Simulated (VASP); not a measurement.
VASP runs on ZrSe$_{2}$ (space group P-3m1) share one base input (PBE GGA, plane waves, VASP's PBE PAW potentials (set 64)) and change the settings named in each case.

**POSCAR**
```
ZrSe2
1
    3.7429300000     0.0000000000     0.0000000000
   -1.8714650000     3.2414730000     0.0000000000
    0.0000000000     0.0000000000     6.2853520000
Zr Se
1 2
Direct
  0.0000000000   0.0000000000   0.0000000000
  0.6666670000   0.3333330000   0.7558800000
  0.3333330000   0.6666670000   0.2441200000
```

**KPOINTS**
```
Automatic mesh
0
gamma
8 8 4
0 0 0
```

### INCAR
```
# general
SYSTEM =ZrSe2
PREC   =Accurate
ENCUT  =300   # plane-wave cut-off (eV)
LREAL  =.FALSE.   # projection in real space or not
LASPH  =.TRUE.   # aspherical one-centre terms

# electronic loop
EDIFF  =1E-6
NELM   =100   # most electronic steps
ALGO   =Normal   # blocked Davidson
LMAXMIX=4   # l cut-off of mixed one-centre charges

# smearing
ISMEAR =-1
SIGMA  =0.05

# functional
GGA    =PE   # PBE

# ions
ISIF   =2

# output
LWAVE  =.FALSE.
LCHARG =.FALSE.
```

POTCAR, in this order: Zr_sv Se (PBE.64 set). Program: vasp_std.

```csv
change,E(σ→0) (eV/atom),pressure (GPa),−TS (eV)
base run,-6.5025,5.07,-0.0005
GGA = PS,-6.9246,1.90,-0.0008
"GGA_COMPAT = .FALSE., LNONCOLLINEAR = .TRUE., LSORBIT = .TRUE., MAGMOM = 0.0 0.0 0.0 0.0 0.0 0.0 0.0 0.0 0.0, program vasp_ncl",…,…,…
KPOINTS 3×3×2 Γ-centred mesh,-6.4123,6.04,-0.0015
"LDAU = .TRUE., LDAUJ = 0 0, LDAUL = 2 -1, LDAUTYPE = 2, LDAUU = 8.0 0",-5.0270,12.40,0.0000
```

Q: Some entries are withheld; supply them.

A: 
- GGA_COMPAT = .FALSE., LNONCOLLINEAR = .TRUE., LSORBIT = .TRUE., MAGMOM = 0.0 0.0 0.0 0.0 0.0 0.0 0.0 0.0 0.0, program vasp_ncl, E(σ→0) (eV/atom): -6.5387
- GGA_COMPAT = .FALSE., LNONCOLLINEAR = .TRUE., LSORBIT = .TRUE., MAGMOM = 0.0 0.0 0.0 0.0 0.0 0.0 0.0 0.0 0.0, program vasp_ncl, pressure (GPa): 5.07
- GGA_COMPAT = .FALSE., LNONCOLLINEAR = .TRUE., LSORBIT = .TRUE., MAGMOM = 0.0 0.0 0.0 0.0 0.0 0.0 0.0 0.0 0.0, program vasp_ncl, −TS (eV): -0.0011

Energies of different potentials or functionals have different zeros. At this cut-off the stress carries a Pulay error, which pulls relaxed volumes low.

The structure comes from a computed database's ZrSe2 entry; how it stands against other phases isn't given here. The cell was not relaxed at this level, and it may have been scaled.
